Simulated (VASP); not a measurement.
Given:

```
CELL_PARAMETERS angstrom
      0.00000     1.91154     1.91154
      1.91154     0.00000     1.91154
      1.91154     1.91154     0.00000
ATOMIC_POSITIONS crystal
  Rh 0.00000 0.00000 0.00000
```

Level of theory: PBE GGA, VASP's PBE PAW potentials (set 64) (plane waves; VASP). Settings: 480 eV cut-off, 20×20×20 Γ-centred mesh, first-order Methfessel-Paxton smearing of 0.10 eV, potentials Rh_pv.

Stress in GPa, positive for a compressed cell; the cube axes lie along x, y and z, and the ions stay on their sites.

```
strain                        σxx    σyy    σzz
--------------------------  -----  -----  -----
none                         1.41   1.41   1.41
εxx = +0.5 %, εyy = +0.5 %  -1.54  -1.54  -0.40
εxx = -0.5 %, εyy = -0.5 %   4.54   4.54   3.33
εxx = +1.0 %, εyy = +1.0 %  -4.31  -4.31  -2.12
εxx = -1.0 %, εyy = -1.0 %   7.87   7.87   5.34
εxx = +1.5 %, εyy = +1.5 %  -6.92  -6.92  -3.74
εxx = -1.5 %, εyy = -1.5 %  11.41  11.41   7.45
εxx = +2.0 %, εyy = +2.0 %  -9.37  -9.37  -5.28
εxx = -2.0 %, εyy = -2.0 %  15.18  15.18   9.65
```

Fit C11 and C12 to these rows, and predict the stress for εxx = +3.0 %, εyy = +3.0 %.

Least squares on Δσ_i = −C11 ε_i − C12 (ε_j + ε_k) over all components shown gives C11 = 426 GPa and C12 = 187 GPa, and so σxx, σyy, σzz = -16.95, -16.95, -9.78 GPa. The run gave -13.81, -13.81, -8.11 GPa; the difference holds the non-linear terms and numerical noise.

Left out are shears, moved atoms, failed runs and, from the fit, strains over 2.5 %.

The compound is Rh in the fcc structure.
